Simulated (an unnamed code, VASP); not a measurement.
# GeS (GeS monolayer): VASP beside the unnamed code

Wanted: the spread between two codes on one cell, functional and k mesh. The cell is taken from a series of runs on this material, whose earlier steps may have relaxed, scaled, displaced or heated it; both programs get it as it stands.

Method: plane waves, with VASP 6.6.1 beside it; single point at PBE with D3(BJ), spin-orbit coupling, in the unnamed code.

## 1. The starting structure

The cell holds 4 atoms: 2 Ge and 2 S. Its edges and angles: a = 4.237 Å, b = 3.717 Å, c = 22.000 Å, α = 90.0°, β = 90.0°, γ = 90.0°. Vacuum lies along c.

Structure file:

```cif
data_structure
_symmetry_space_group_name_H-M 'P 1'
_symmetry_Int_Tables_number 1
_cell_length_a 4.2369
_cell_length_b 3.7168
_cell_length_c 22.0000
_cell_angle_alpha 90.000
_cell_angle_beta 90.000
_cell_angle_gamma 90.000
_cell_volume 346.44
loop_
_atom_site_label
_atom_site_type_symbol
_atom_site_fract_x
_atom_site_fract_y
_atom_site_fract_z
_atom_site_occupancy
Ge1 Ge 0.11447 0.00000 0.55789 1
Ge2 Ge 0.61447 0.50000 0.44211 1
S3 S 0.50553 0.50000 0.54976 1
S4 S 0.00553 0.00000 0.45024 1
```

## 2. VASP: single point, PBE with D3(BJ), spin-orbit coupling

A single point gives forces, pressure and levels at one fixed geometry, so differences don't come from the geometry; what else differs is listed under the comparison.

Lines of VASP's logs that name or quote its potential files are left out.

The input, INCAR:

```
SYSTEM = GeS
PREC = Accurate
ENCUT = 610
EDIFF = 1E-06
NELM = 100
ISMEAR = 0
SIGMA = 0.03
LREAL = .FALSE.
ALGO = Normal
GGA = PE
IVDW = 12
LNONCOLLINEAR = .TRUE.
MAGMOM = 0 0 0 0 0 0 0 0 0 0 0 0
NBANDS = 52
GGA_COMPAT = .FALSE.
LASPH = .TRUE.
LSORBIT = .TRUE.
LORBIT = 11
LWAVE = .FALSE.
LCHARG = .FALSE.
KPAR = 2
ISIF = 0
LDIPOL = .TRUE.
IDIPOL = 3
DIPOL = 0.5 0.5 0.5
LVHAR = .TRUE.
```

The input, POSCAR:

```
GeS
1.0
    4.2368663771      0.0000000000      0.0000000000
    0.0000000000      3.7167684553      0.0000000000
    0.0000000000      0.0000000000     22.0000000000
Ge S
2 2
Direct
    0.1144673037      0.0000000000      0.5578900923
    0.6144673037      0.5000000000      0.4421099077
    0.5055326963      0.5000000000      0.5497617411
    0.0055326963      0.0000000000      0.4502382589
```

The input, KPOINTS:

```
Automatic mesh
0
Gamma
7 8 1
0 0 0
```

The projector-augmented-wave data sets are Ge_d_GW and S_GW (PBE family, release 64).

Command:

```console
mpirun -np 2 vasp_ncl
```

Numbers of over 12 decimals in the logs are rounded to 6 here.

Log:

```text
[banner, memory and clock lines left out]
running    2 mpi-ranks, on    1 nodes
 distrk:  each k-point on    1 cores,    2 groups
 distr:  one band on    1 cores,    1 groups

 POSCAR found type information on POSCAR GeS
 POSCAR found :  2 types and       4 ions
 LDA part: xc-table for (Slater+PW92), standard interpolation
 POSCAR, INCAR and KPOINTS ok, starting setup
 FFT: planning ... GRIDC
 FFT: planning ... GRID_SOFT
 FFT: planning ... GRID
 WAVECAR not read
 entering main loop
       N       E                     dE             d eps       ncg     rms          rms(c)
DAV:   1     0.414024872169E+03    0.41402E+03   -0.18608E+04  4496   0.237E+03
DAV:   2     0.812769931672E+02   -0.33275E+03   -0.31942E+03  4360   0.565E+02
DAV:   3    -0.390076413974E+01   -0.85178E+02   -0.83241E+02  5656   0.265E+02
DAV:   4    -0.179561565837E+02   -0.14055E+02   -0.13955E+02  6608   0.127E+02
DAV:   5    -0.186362431231E+02   -0.68009E+00   -0.67925E+00  5368   0.350E+01    0.764E+00
DAV:   6    -0.182161310820E+02    0.42011E+00   -0.15874E+00  6632   0.129E+01    0.265E+00
DAV:   7    -0.182056673588E+02    0.10464E-01   -0.28934E-01  5380   0.391E+00    0.139E+00
DAV:   8    -0.181958690202E+02    0.97983E-02   -0.31807E-02  6000   0.233E+00    0.364E-01
DAV:   9    -0.181935765148E+02    0.22925E-02   -0.52251E-03  6152   0.937E-01    0.152E-01
DAV:  10    -0.181929586379E+02    0.61788E-03   -0.63565E-04  6336   0.311E-01    0.783E-02
DAV:  11    -0.181915980770E+02    0.13606E-02   -0.91642E-04  4880   0.207E-01    0.353E-02
DAV:  12    -0.181914640785E+02    0.13400E-03   -0.35320E-04  5580   0.102E-01    0.281E-02
DAV:  13    -0.181919781207E+02   -0.51404E-03   -0.22901E-04  4624   0.627E-02    0.185E-02
DAV:  14    -0.181923875036E+02   -0.40938E-03   -0.72000E-05  4432   0.578E-02    0.119E-02
DAV:  15    -0.181927811409E+02   -0.39364E-03   -0.11688E-05  3780   0.214E-02    0.585E-03
DAV:  16    -0.181929906617E+02   -0.20952E-03   -0.10281E-05  3688   0.206E-02    0.361E-03
DAV:  17    -0.181930604669E+02   -0.69805E-04   -0.15464E-06  3624   0.102E-02    0.224E-03
DAV:  18    -0.181931581742E+02   -0.97707E-04   -0.37094E-06  3264   0.804E-03    0.902E-04
DAV:  19    -0.181931733699E+02   -0.15196E-04   -0.55458E-07  3384   0.756E-03    0.554E-04
DAV:  20    -0.181931872543E+02   -0.13884E-04   -0.47867E-07  2972   0.535E-03    0.326E-04
DAV:  21    -0.181931937187E+02   -0.64645E-05   -0.25858E-07  2860   0.412E-03    0.179E-04
DAV:  22    -0.181931949420E+02   -0.12233E-05   -0.64928E-08  2968   0.380E-03    0.139E-04
DAV:  23    -0.181931965518E+02   -0.16097E-05   -0.11342E-07  2592   0.343E-03    0.958E-05
DAV:  24    -0.181931967899E+02   -0.23813E-06   -0.54032E-08  2912   0.356E-03
   1 F= -.19075807E+02 E0= -.19075807E+02  d E =-.103922E-12  mag=    -0.0000    -0.0000     0.0000
```

From OUTCAR (step 2):

```text
ion  position               nearest neighbor table
   1  0.114  0.000  0.558-   4 2.41   3 2.50   3 2.50
   2  0.614  0.500  0.442-   3 2.41   4 2.50   4 2.50
   3  0.506  0.500  0.550-   2 2.41   1 2.50   1 2.50
   4  0.006  0.000  0.450-   1 2.41   2 2.50   2 2.50

  LATTYP: Found a simple orthorhombic cell.
 ALAT       =     3.7167684553
 B/A-ratio  =     1.1399328282
 C/A-ratio  =     5.9191204038

 Subroutine GETGRP returns: Found  4 space group operations
 (whereof  2 operations were pure point group operations)

The static configuration has the point symmetry C_1h.
 The point group associated with its full space group is C_2v.

 Found     35 irreducible k-points:

   k-points           NKPTS =     35   k-points in BZ     NKDIM =     35   number of bands    NBANDS=     52

   dimension x,y,z NGX =    36 NGY =   30 NGZ =  180
   dimension x,y,z NGXF=    72 NGYF=   60 NGZF=  360

   ENCUT  =  610.0 eV  44.83 Ry    6.70 a.u.   8.53  7.48 44.30*2*pi/ulx,y,z

   NELECT =      40.0000    total number of electrons

 k-points in reciprocal lattice and weights: Automatic mesh
   0.00000000  0.00000000  0.00000000       0.018
   0.14285714  0.00000000  0.00000000       0.018
  -0.14285714  0.00000000  0.00000000       0.018
   0.28571429  0.00000000  0.00000000       0.018
  -0.28571429  0.00000000  0.00000000       0.018
   0.42857143  0.00000000  0.00000000       0.018
  -0.42857143  0.00000000  0.00000000       0.018
   0.00000000  0.12500000  0.00000000       0.036
   0.14285714  0.12500000  0.00000000       0.036
[...]
0.42857143  0.50000000  0.00000000       0.018
  -0.42857143  0.50000000  0.00000000       0.018

 dipolmoment           0.000000      0.000000      0.000000 electrons x Angstroem

 average (electrostatic) potential at core
       1 -37.1442       2 -37.1442       3 -97.4094       4 -97.4094

 E-fermi :  -2.7231

 k-point     1 :       0.0000    0.0000    0.0000
  band No.  band energies     occupation
    ...
     36      -4.5908      1.00000
     37      -4.5034      1.00000
     38      -4.5034      1.00000
     39      -2.9844      1.00000
     40      -2.9844      1.00000
     41      -1.1501      0.00000
     42      -1.1501      0.00000
     43       0.1173      0.00000
     44       0.1173      0.00000
     45       0.8213      0.00000
    ...

 k-point     2 :       0.1429    0.0000    0.0000
  band No.  band energies     occupation
    ...
     36      -4.5104      1.00000
     37      -4.0475      1.00000
     38      -4.0475      1.00000
     39      -3.2258      1.00000
     40      -3.2258      1.00000
     41      -0.9683      0.00000
     42      -0.9683      0.00000
     43       0.2803      0.00000
     44       0.2803      0.00000
     45       0.3430      0.00000
    ...

 k-point     3 :      -0.1429    0.0000    0.0000
  band No.  band energies     occupation
    ...
     36      -4.5104      1.00000
     37      -4.0475      1.00000
     38      -4.0475      1.00000
     39      -3.2258      1.00000
     40      -3.2258      1.00000
     41      -0.9683      0.00000
     42      -0.9683      0.00000
     43       0.2803      0.00000
     44       0.2803      0.00000
     45       0.3430      0.00000
    ...

 Edisp (eV)   -0.88261

  energy-cutoff  :      610.00
  volume of cell :      346.44
      direct lattice vectors                 reciprocal lattice vectors
     4.236866377  0.000000000  0.000000000     0.236023493  0.000000000  0.000000000
     0.000000000  3.716768455  0.000000000     0.000000000  0.269050927  0.000000000
     0.000000000  0.000000000 22.000000000     0.000000000  0.000000000  0.045454545

 POSITION                                       TOTAL-FORCE (eV/Angst)
 -----------------------------------------------------------------------------------
      0.48498      0.00000     12.27358         0.031215      0.000000     -0.041759
      2.60342      1.85838      9.72642         0.031215      0.000000      0.041759
      2.14187      1.85838     12.09476        -0.031215      0.000000     -0.038257
      0.02344      0.00000      9.90524        -0.031215      0.000000      0.038257
 -----------------------------------------------------------------------------------
    total drift:                                0.000242      0.000000      0.000000

  FREE ENERGIE OF THE ION-ELECTRON SYSTEM (eV)
  ---------------------------------------------------
  free  energy   TOTEN  =       -19.0758065405 eV

  energy  without entropy=      -19.0758065405  energy(sigma->0) =      -19.07580654

 vacuum level on the upper side and lower side of the slab         2.030         2.030

 Spin-Orbit-Coupling matrix elements
 Ion:    1  E_soc:     -0.0203740
 Ion:    2  E_soc:     -0.0203740
 Ion:    3  E_soc:     -0.0023318
 Ion:    4  E_soc:     -0.0023318

 total charge
# of ion       s       p       d       tot
------------------------------------------
    1        1.324   0.754  10.014  12.091
    2        1.324   0.754  10.014  12.091
    3        1.342   2.310   0.033   3.686
    4        1.342   2.310   0.033   3.686
--------------------------------------------------
tot          5.332   6.128  20.094  31.554

 magnetization (x)
# of ion       s       p       d       tot
------------------------------------------
    1        0.000   0.000   0.000   0.000
    2        0.000   0.000   0.000   0.000
    3        0.000   0.000   0.000   0.000
    4        0.000   0.000   0.000   0.000
--------------------------------------------------
tot          0.000   0.000   0.000   0.000

 magnetization (y)
# of ion       s       p       d       tot
------------------------------------------
    1        0.000   0.000  -0.000  -0.000
    2       -0.000  -0.000   0.000   0.000
    3        0.000   0.000  -0.000   0.000
    4       -0.000  -0.000   0.000  -0.000
--------------------------------------------------
tot          0.000   0.000   0.000   0.000

 magnetization (z)
# of ion       s       p       d       tot
------------------------------------------
    1        0.000   0.000   0.000   0.000
    2        0.000   0.000   0.000   0.000
    3        0.000   0.000   0.000   0.000
    4        0.000   0.000   0.000   0.000
--------------------------------------------------
tot          0.000   0.000   0.000   0.000

[... 3 further parts left out ...]
```

(Continued in part 2 of 2.)

[Lines on the potential files, build, host, timing and source positions are cut from VASP's logs without a mark.]

[Logs are printed without paths, hosts, clocks, repeated set-up lines and the standing remarks that a program may print on its own settings, such as how far it seeks lower states.]

[Hosts, paths, dates, database ids (printed as entryN), source tags and the programs' standing remarks are cut or masked in the printed files.]
